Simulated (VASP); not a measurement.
# Mg2SO (P3m1) in VASP: settings compared

Aim: see how the results for Mg2SO move with the level of theory and the settings. Levels: PBE, r2SCAN. Tasks: single point.

All numbers are computed with VASP 6.6.1; they aren't measurements. Logs are shortened: lines on timing, memory, paths and dates and some standing lists are left out, and cuts for length are marked.

## Step 1: The cell of the first run

Symmetry: P3m1, No. 156, trigonal system. Conventional cell: a = 3.690 Å, b = 3.690 Å, c = 6.035 Å, α = 90.00°, β = 90.00°, γ = 120.00°. O (site symmetry 3m) has 4 Mg at 1.99 to 2.19 Å within 2.6 Å. Within 3.1 Å of S (site symmetry 3m) lie 4 Mg at 2.37 to 2.49 Å. Mg (site symmetry 3m) has 1 O at 1.99 Å and 3 S at 2.37 Å within 2.6 Å. Within 2.9 Å of Mg (site symmetry 3m) lie 3 O at 2.19 Å and 1 S at 2.49 Å.

## Step 2: Single point, PBE (17.79 Å³/atom)

File INCAR:

```
PREC     = Accurate       # precision mode
ENCUT    = 600            # plane-wave cutoff, eV
EDIFF    = 1E-6           # SCF threshold, eV
ISMEAR   = 0              # smearing method
SIGMA    = 0.01           # smearing width, eV
LREAL    = F              # projectors in reciprocal space
LASPH    = T              # aspherical terms in the spheres
NELM     = 120            # most SCF steps
ALGO     = Normal         # electronic algorithm
ISIF     = 2              # what is computed and relaxed
LWAVE    = F              # write WAVECAR
LCHARG   = F              # write CHGCAR
GGA      = PE             # functional
NBANDS   = 16             # bands
GGA_COMPAT= F
```

File KPOINTS:

```
Automatic mesh
0
Gamma
  6 6 4
```

File POSCAR:

```
Mg2SO
1.0
    3.6901050574      0.0000000000      0.0000000000
   -1.8450525287      3.1957247224      0.0000000000
    0.0000000000      0.0000000000      6.0352554725
O S Mg
1 1 2
Direct
    0.6666666667      0.3333333333     -0.0000566911
    0.3333333333      0.6666666667      0.4962458988
    0.6666666667      0.3333333333      0.6698561768
    0.3333333333      0.6666666667      0.0839546154
```

Potentials or basis: VASP PAW PBE potentials, release 64 (O, S, Mg).

Command:

```console
> cat potpaw_PBE.64/O/POTCAR potpaw_PBE.64/S/POTCAR potpaw_PBE.64/Mg/POTCAR > POTCAR
> mpirun -np 1 vasp_std > vasp.out
```

OUTCAR:

```text
PREC = Accurate
   ENCUT = 600
   EDIFF = 1E-6
   ISMEAR = 0
   LREAL = F
   LASPH = T
   NELM = 120
   ISIF = 2
   GGA = PE

 ion  position               nearest neighbor table
   1  0.667  0.333  1.000-   3 1.99   4 2.19   4 2.19   4 2.19
   2  0.333  0.667  0.496-   3 2.37   3 2.37   3 2.37   4 2.49
   3  0.667  0.333  0.670-   1 1.99   2 2.37   2 2.37   2 2.37   4 3.28   4 3.28   4 3.28
   4  0.333  0.667  0.084-   1 2.19   1 2.19   1 2.19   2 2.49   3 3.28   3 3.28   3 3.28

  LATTYP: Found a hexagonal cell.
 ALAT       =     3.6901050574
 C/A-ratio  =     1.6355240240

  Lattice vectors:

 A1 = (   3.6901050574,   0.0000000000,   0.0000000000)
 A2 = (  -1.8450525287,   3.1957247224,   0.0000000000)
 A3 = (   0.0000000000,   0.0000000000,   6.0352554725)

Analysis of symmetry for initial positions (statically):
=====================================================================
 Subroutine PRICEL returns:
 Original cell was already a primitive cell.

 Routine SETGRP: Setting up the symmetry group for a
 hexagonal supercell.

 Subroutine GETGRP returns: Found  6 space group operations
 (whereof  6 operations were pure point group operations)
 out of a pool of 24 trial point group operations.

The static configuration has the point symmetry C_3v.

Analysis of symmetry for dynamics (positions and initial velocities):
=====================================================================
 Subroutine PRICEL returns:
 Original cell was already a primitive cell.

 Routine SETGRP: Setting up the symmetry group for a
 hexagonal supercell.

 Subroutine GETGRP returns: Found  6 space group operations
 (whereof  6 operations were pure point group operations)
 out of a pool of 24 trial point group operations.

The dynamic configuration has the point symmetry C_3v.

 Subroutine INISYM returns: Found  6 space group operations
 (whereof  6 operations are pure point group operations),
 and found     1 'primitive' translations

----------------------------------------------------------------------------------------

                                     Primitive cell

  volume of cell :      71.1711

  direct lattice vectors                    reciprocal lattice vectors
     3.690105057  0.000000000  0.000000000     0.270994995  0.156459033  0.000000000
    -1.845052529  3.195724722  0.000000000     0.000000000  0.312918066  0.000000000
     0.000000000  0.000000000  6.035255473     0.000000000  0.000000000  0.165693069

  length of vectors
     3.690105057  3.690105057  6.035255473     0.312918066  0.312918066  0.165693069

  position of ions in fractional coordinates (direct lattice)
     0.666666667  0.333333333  0.999943309
     0.333333333  0.666666667  0.496245899
     0.666666667  0.333333333  0.669856177
     0.333333333  0.666666667  0.083954615

  ion indices of the primitive-cell ions
   primitive index   ion index
                 1           1
                 2           2
                 3           3
                 4           4

----------------------------------------------------------------------------------------

 KPOINTS: Automatic mesh

Automatic generation of k-mesh.
 Grid dimensions read from file:
 generate k-points for:    6    6    4

 Generating k-lattice:

  Cartesian coordinates                     Fractional coordinates (reciprocal lattice)
     0.045165832  0.026076506  0.000000000     0.166666667  0.000000000  0.000000000
     0.000000000  0.052153011  0.000000000     0.000000000  0.166666667  0.000000000
     0.000000000  0.000000000  0.041423267     0.000000000  0.000000000  0.250000000

  Length of vectors
     0.052153011  0.052153011  0.041423267

  Shift w.r.t. Gamma in fractional coordinates (k-lattice)
     0.000000000  0.000000000  0.000000000

 Subroutine IBZKPT returns following result:
 ===========================================

 Found     24 irreducible k-points:

 Following reciprocal coordinates:
            Coordinates               Weight
  0.000000  0.000000  0.000000      1.000000
  0.166667  0.000000  0.000000      6.000000
  0.333333 -0.000000  0.000000      6.000000
  0.500000 -0.000000  0.000000      3.000000
  0.166667  0.166667  0.000000      6.000000
  0.333333  0.166667  0.000000     12.000000
[... 16 lines left out ...]
  0.333333  0.166667  0.500000     12.000000
  0.333333  0.333333  0.500000      2.000000
   k-points           NKPTS =     24   k-points in BZ     NKDIM =     24   number of bands    NBANDS=     16
   number of dos      NEDOS =    301   number of ions     NIONS =      4
   total plane-waves  NPLWV =  43200
   dimension x,y,z NGX =    30 NGY =   30 NGZ =   48
   dimension x,y,z NGXF=    60 NGYF=   60 NGZF=   96
   ions per type =               1   1   2
   NGX,Y,Z   is equivalent  to a cutoff of  13.52, 13.52, 13.22 a.u.
   NGXF,Y,Z  is equivalent  to a cutoff of  27.03, 27.03, 26.44 a.u.
 SYSTEM =  unknown system
   PREC   = accura    normal or accurate (medium, high low for compatibility)
   ISTART =      0    job   : 0-new  1-cont  2-samecut
   ICHARG =      2    charge: 1-file 2-atom 10-const
   ISPIN  =      1    spin polarized calculation?
   LNONCOLLINEAR =      F non collinear calculations
   LSORBIT =      F    spin-orbit coupling
   LASPH  =      T    aspherical Exc in radial PAW
   ENCUT  =  600.0 eV  44.10 Ry    6.64 a.u.   7.37  7.37 12.05*2*pi/ulx,y,z
   NELM   =    120;   NELMIN=  2; NELMDL= -5     # of ELM steps
   EDIFF  = 0.1E-05   stopping-criterion for ELM
   LREAL  =      F    real-space projection
   EDIFFG = 0.1E-04   stopping-criterion for IOM
   NSW    =      0    number of steps for IOM
   IBRION =     -1    ionic relax: 0-MD 1-quasi-New 2-CG
   NFREE  =      0    steps in history (QN), initial steepest desc. (CG)
   ISIF   =      2    stress and relaxation
   ISYM   =      2    0-nonsym 1-usesym 2-fastsym
   POTIM  = 0.5000    time-step for ionic-motion
   TEBEG  =    0.0;   TEEND  =   0.0 temperature during run
   PSTRESS=    0.0 pullay stress
   NELECT =      16.0000    total number of electrons
   NUPDOWN=      -1.0000    fix difference up-down
   EMIN   =  10.00;   EMAX   =-10.00  energy-range for DOS
   EFERMI =   0.00;   METHOD = LEGACY
   ISMEAR =     0;   SIGMA  =   0.01  broadening in eV -4-tet -1-fermi 0-gaus
   EFERMI_NEDOS =   21; number of points for ismear=-14 and -15
   IALGO  =     38    algorithm
   IMIX   =      4    mixing-type and parameters
     AMIX     =   0.40;   BMIX     =  1.00
     AMIX_MAG =   1.60;   BMIX_MAG =  1.00
  volume/ion in A,a.u.               =      17.79       120.07
  Fermi-wavevector in a.u.,A,eV,Ry     =   0.995437  1.881102 13.481930  0.990894
  Thomas-Fermi vector in A             =   2.127456
   LORBIT       =      0    0 simple, 1 ext, 2 COOP (PROOUT), +10 PAW based schemes
   GGA     = PE    functional components
   LHFCALC =     F    Hartree Fock is set to
   AEXX    =    0.0000 exact exchange contribution
   IVDW    =     0    specifies the selected vdW correction
   LEPSILON=     F    determine dielectric tensor
   LRPA    =     F    only Hartree local field effects (RPA)
 non-spin polarized calculation
 Gauss-broadening in eV      SIGMA  =   0.01
  energy-cutoff  :      600.00
  volume of cell :       71.17
 maximum number of plane-waves:      2396
 NGX is ok and might be reduce to    30
   NGX = 15   NGY = 15   NGZ = 25

 number of electron      15.9999997 magnetization

 Free energy of the ion-electron system (eV)
  ---------------------------------------------------
  ext. energy  EPLUGINS =         0.00000000
  ---------------------------------------------------
  free energy    TOTEN  =       -19.47301311 eV

  energy without entropy =      -19.47301311  energy(sigma->0) =      -19.47301311

 E-fermi :   1.8559     XC(G=0):  -8.7778

 val. band max:        1.8084266508   @ k =   0.0000   0.0000   0.0000
 cond. band min:       3.2517579166   @ k =   0.0000   0.0000   0.0000
 fundamental gap:      1.4433312658
 Fermi energy:         1.8558906006

 k-point     1 :       0.0000    0.0000    0.0000
  band No.  band energies     occupation
      1     -14.8730      2.00000
      2      -9.8579      2.00000
      3      -2.2006      2.00000
      4      -0.1274      2.00000
      5      -0.1274      2.00000
      6       0.6712      2.00000
[... 8 lines left out ...]
     15      12.3186      0.00000
     16      12.3186      0.00000

 k-point     2 :       0.1667    0.0000    0.0000
  band No.  band energies     occupation
      1     -14.8279      2.00000
      2      -9.6964      2.00000
      3      -1.9617      2.00000
      4      -0.6610      2.00000
      5      -0.2085      2.00000
      6       0.6048      2.00000
[... 8 lines left out ...]
     15      11.7324      0.00000
     16      11.7914      0.00000

 k-point     3 :       0.3333   -0.0000    0.0000
  band No.  band energies     occupation
      1     -14.7360      2.00000
      2      -9.3322      2.00000
      3      -1.5106      2.00000
      4      -1.3271      2.00000
      5      -0.7096      2.00000
      6      -0.3653      2.00000
[... 8 lines left out ...]
     15      12.4583      0.00000
     16      13.1264      0.00000

 k-point     4 :       0.5000   -0.0000    0.0000
  band No.  band energies     occupation
      1     -14.6891      2.00000
      2      -9.1225      2.00000
      3      -1.9115      2.00000
      4      -1.2907      2.00000
      5      -0.7964      2.00000
      6      -0.4412      2.00000
[... 8 lines left out ...]
     15      13.6162      0.00000
     16      13.6476      0.00000
[... 324 lines left out ...]
 k-point    22 :       0.1667    0.1667    0.5000
  band No.  band energies     occupation
      1     -14.7560      2.00000
      2      -9.4400      2.00000
      3      -1.7348      2.00000
      4      -1.0490      2.00000
      5      -0.4321      2.00000
      6       0.0601      2.00000
[... 8 lines left out ...]
     15      12.2545      0.00000
     16      12.4417      0.00000

 k-point    23 :       0.3333    0.1667    0.5000
  band No.  band energies     occupation
      1     -14.6879      2.00000
      2      -9.1191      2.00000
      3      -1.9243      2.00000
      4      -1.5453      2.00000
      5      -0.7339      2.00000
      6      -0.1355      2.00000
[... 8 lines left out ...]
     15      11.6691      0.00000
     16      12.8967      0.00000

 k-point    24 :       0.3333    0.3333    0.5000
  band No.  band energies     occupation
      1     -14.6653      2.00000
      2      -9.0060      2.00000
      3      -1.7258      2.00000
      4      -1.3588      2.00000
      5      -1.2046      2.00000
      6      -0.6076      2.00000
[... 8 lines left out ...]
     15      11.9637      0.00000
     16      12.5761      0.00000

------------------------ aborting loop because EDIFF is reached ----------------------------------------

  FORCE on cell =-STRESS in cart. coord.  units (eV):
  Direction    XX          YY          ZZ          XY          YZ          ZX
  --------------------------------------------------------------------------------------
  -------------------------------------------------------------------------------------
  Total       -1.0143768     -1.0143768     -1.1367360     -0.0000000      0.0000000      0.0000000
  in kB      -22.8352704    -22.8352704    -25.5897740     -0.0000000      0.0000000      0.0000000
  external PRESSURE =     -23.7534383 kB  Pullay stress =       0.0000000 kB

 VOLUME and BASIS-vectors are now :
 -----------------------------------------------------------------------------
  energy-cutoff  :      600.00
  volume of cell :       71.17
      direct lattice vectors                 reciprocal lattice vectors
     3.690105057  0.000000000  0.000000000     0.270994995  0.156459033  0.000000000
    -1.845052529  3.195724722  0.000000000     0.000000000  0.312918066  0.000000000
     0.000000000  0.000000000  6.035255473     0.000000000  0.000000000  0.165693069

 POSITION                                       TOTAL-FORCE (eV/Angst)
 -----------------------------------------------------------------------------------
      1.84505      1.06524      6.03491         0.000000     -0.000000     -0.105405
     -0.00000      2.13048      2.99497        -0.000000      0.000000      0.090007
      1.84505      1.06524      4.04275        -0.000000     -0.000000     -0.015783
     -0.00000      2.13048      0.50669         0.000000     -0.000000      0.031181
 -----------------------------------------------------------------------------------
    total drift:                               -0.000000      0.000000      0.000553

  FREE ENERGIE OF THE ION-ELECTRON SYSTEM (eV)
  ---------------------------------------------------
  free  energy   TOTEN  =       -19.4730131056 eV

  energy  without entropy=      -19.4730131056  energy(sigma->0) =      -19.47301311
```

It took 47 s on 1 thread of Intel Xeon 8481C, shared host; peak memory 0.21 GiB.

Results:

| Property | Result |
| --- | --- |
| Free energy | -19.4730 eV |
| Pressure | -2.4 GPa |
| Largest force | 0.105 eV/Å |
| Band gap on the k mesh | 1.44 eV |

Forces on the atoms (eV/Å):
```
O    0.000  0.000 -0.105
S    0.000  0.000  0.090
Mg   0.000  0.000 -0.016
Mg   0.000  0.000  0.031
```

Stress tensor (GPa, compression positive):
```
-2.28  0.00  0.00
 0.00 -2.28  0.00
 0.00  0.00 -2.56
```

(Continued in part 2 of 2.)
